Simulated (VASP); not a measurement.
Given:

```xyz
79
Lattice="9.1758 -4.8066 0.0004 9.1758 4.8066 0.0004 6.6576 0.0000 7.9357" Properties=species:S:1:pos:R:3 pbc="T T T"
Al    10.6081    -0.0131     3.3549
Al     4.4016     0.0000     1.3968
Al     1.8507     0.0000     0.5873
Al     8.1030     0.0000     2.5714
Al    13.9828     0.0000     7.3488
Al     7.7305     0.0000     5.3647
Al     5.1795     0.0000     4.5552
Al    11.4010    -0.0357     6.5581
Al    15.2419     2.4033     3.3812
Al     8.9896     2.4033     1.3970
Al     6.4386     2.4033     0.5875
Al    12.6909     2.4033     2.5716
Al    18.5707     2.4033     7.3490
Al    12.2804     2.4113     5.3694
Al     9.7657     2.4140     4.5593
Al    16.0198     2.4033     6.5395
Al    15.2419    -2.4033     3.3812
Al     8.9896    -2.4033     1.3970
Al     6.4386    -2.4033     0.5875
Al    12.6909    -2.4033     2.5716
Al    18.5707    -2.4033     7.3490
Al    12.3184    -2.4033     5.3649
Al     9.7674    -2.4033     4.5554
Al    16.0198    -2.4033     6.5395
Al    19.8298     0.0000     3.3814
Al    13.5775     0.0000     1.3972
Al    11.0265     0.0000     0.5877
Al    17.2789     0.0000     2.5718
Al    23.1586     0.0000     7.3492
Al    16.9063     0.0000     5.3651
Al    14.3554     0.0000     4.5556
Al    20.6077     0.0000     6.5397
O      4.7906    -0.9325     2.9760
O      5.1759     1.6679     1.7619
O      7.7141     0.9325     0.9923
O      6.8403     0.7354     3.7458
O      7.3288    -1.6679     2.2064
O      5.6644    -0.7354     0.2224
O      8.1194    -0.9325     6.9438
O      8.4663     1.6218     5.6952
O     10.1623     0.7230     7.6693
O     10.6702    -1.6691     6.1653
O      8.9883    -0.7301     4.2342
O      9.4250     1.4216     2.9543
O      9.7638     4.0712     1.7621
O     12.3020     3.3358     0.9925
O     11.4063     3.1844     3.7435
O     11.8925     0.7161     2.1582
O     10.2523     1.6679     0.2227
O     12.6895     1.5039     6.9311
O     13.0926     4.0712     5.7299
O     15.6308     3.3358     4.9603
O     14.7570     3.1387     7.7139
O     15.2456     0.7354     6.1744
O     13.5682     1.6811     4.2054
O      9.3785    -3.3358     2.9762
O      9.7638    -0.7354     1.7621
O     12.3020    -1.4708     0.9925
O     11.3865    -1.7044     3.6960
O     11.9167    -4.0712     2.2066
O     10.2523    -3.1387     0.2227
O     12.7073    -3.3358     6.9440
O     13.0835    -0.6925     5.6939
O     15.6308    -1.4708     4.9603
O     14.7570    -1.6679     7.7139
O     15.2456    -4.0712     6.1744
O     13.5811    -3.1387     4.1905
O     13.9664    -0.9325     2.9764
O     14.3517     1.6679     1.7623
O     16.8899     0.9325     0.9927
O     16.0161     0.7354     3.7462
O     16.5047    -1.6679     2.2068
O     14.8402    -0.7354     0.2229
O     17.2952    -0.9325     6.9443
O     17.6805     1.6679     5.7302
O     20.2188     0.9325     4.9605
O     19.3449     0.7354     7.7141
O     19.8335    -1.6679     6.1746
O     18.1691    -0.7354     4.1907
```

Level of theory: PBE GGA, VASP's PBE PAW potentials (set 64) (plane waves; VASP). Settings: PREC = Normal, LREAL = Auto, ISYM = 0, EDIFF = 1E-5, 400 eV cut-off, 1×1×1 Γ-centred mesh, Gaussian smearing of 0.050 eV, potentials Al O. Starting moments (MAGMOM): 79*0.0253. The cell's moment is fixed (NUPDOWN = 2): this is the triplet of the neutral oxygen vacancy, an excited state, as its ground state is a closed-shell singlet.

The supercell is sampled at Γ alone, which is coarse: total energies, pressure and levels can be off, energies of defects by several tenths of an eV.

### Question
The ions are relaxed. Predict the relaxed structure.

### Answer

```xyz
79
Lattice="9.1758 -4.8066 0.0004 9.1758 4.8066 0.0004 6.6576 0.0000 7.9357" Properties=species:S:1:pos:R:3 pbc="T T T"
Al    10.6100    -0.0555     3.2881
Al     4.3974    -0.0074     1.4260
Al     1.8409    -0.0077     0.5823
Al     8.0645    -0.0020     2.5589
Al    14.0143    -0.0017     7.3565
Al     7.7404    -0.0031     5.3643
Al     5.1915     0.0180     4.5493
Al    11.4696    -0.0539     6.6255
Al    15.2410     2.4074     3.3799
Al     8.9942     2.4071     1.3927
Al     6.4281     2.4073     0.5875
Al    12.6748     2.3834     2.5707
Al    18.5648     2.4048     7.3518
Al    12.3810     2.4823     5.3929
Al     9.6982     2.4829     4.5224
Al    16.0137     2.4109     6.5373
Al    15.2424    -2.3958     3.3797
Al     8.9917    -2.4115     1.3867
Al     6.4303    -2.4113     0.5922
Al    12.6917    -2.4016     2.5631
Al    18.5801    -2.4233     7.3446
Al    12.3212    -2.4100     5.3579
Al     9.7582    -2.4110     4.5567
Al    16.0147    -2.4004     6.5359
Al    19.8287     0.0116     3.3711
Al    13.5816    -0.0075     1.3967
Al    11.0258    -0.0079     0.5528
Al    17.2596     0.0109     2.5682
Al    23.1729     0.0103     7.3493
Al    16.8869     0.0176     5.3666
Al    14.3382    -0.0021     4.5502
Al    20.6042     0.0116     6.5444
O      4.7739    -0.9418     2.9948
O      5.1737     1.6630     1.7555
O      7.7109     0.9421     0.9902
O      6.8412     0.7403     3.7396
O      7.3240    -1.6670     2.2096
O      5.6716    -0.7346     0.2469
O      8.1176    -0.9312     6.9418
O      8.5515     1.6464     5.7038
O     10.1755     0.7228     7.6995
O     10.6557    -1.6605     6.1760
O      9.0162    -0.7260     4.1936
O      9.3939     1.4625     2.9972
O      9.7692     4.0647     1.7702
O     12.2990     3.3278     0.9987
O     11.4068     3.0834     3.7754
O     11.9051     0.7225     2.2156
O     10.2495     1.6631     0.2245
O     12.6858     1.4639     6.9188
O     13.1061     4.1064     5.7296
O     15.6315     3.3333     4.9538
O     14.7465     3.1384     7.7050
O     15.2378     0.7410     6.1761
O     13.5286     1.6478     4.2112
O      9.3803    -3.3258     2.9698
O      9.7511    -0.7354     1.7315
O     12.2999    -1.4794     0.9806
O     11.4244    -1.6607     3.7380
O     11.9175    -4.0746     2.2071
O     10.2564    -3.1445     0.2095
O     12.6999    -3.3251     6.9450
O     13.0626    -0.7246     5.7210
O     15.6233    -1.4733     4.9628
O     14.7544    -1.6679     7.7055
O     15.2585    -4.0634     6.1710
O     13.5779    -3.1345     4.1877
O     13.9632    -0.9309     2.9726
O     14.3418     1.6630     1.7701
O     16.8868     0.9319     0.9909
O     15.9968     0.7436     3.7453
O     16.5101    -1.6683     2.2119
O     14.8304    -0.7411     0.2103
O     17.3052    -0.9422     6.9203
O     17.6779     1.6710     5.7284
O     20.2158     0.9237     4.9578
O     19.3394     0.7323     7.7080
O     19.8486    -1.7216     6.1405
O     18.1490    -0.7001     4.1867
``` The cell ends with 2.00 μB, on the first 30 sites 0.04 0.01 0.01 0.01 0.01 0.01 0.01 0.04 0.01 0.01 0.01 0.01 0.01 0.02 0.02 0.01 0.01 0.01 0.01 0.01 0.01 0.01 0.01 0.01 0.01 0.01 0.01 0.01 0.01 0.01 μB.

### Question
How much energy does the relaxation gain?

### Answer
The energy (σ→0) changes by -10.6 meV/atom, in 14 ionic steps.

The cell is a supercell with a defect, built from Al2O3 (corundum): vac_O.
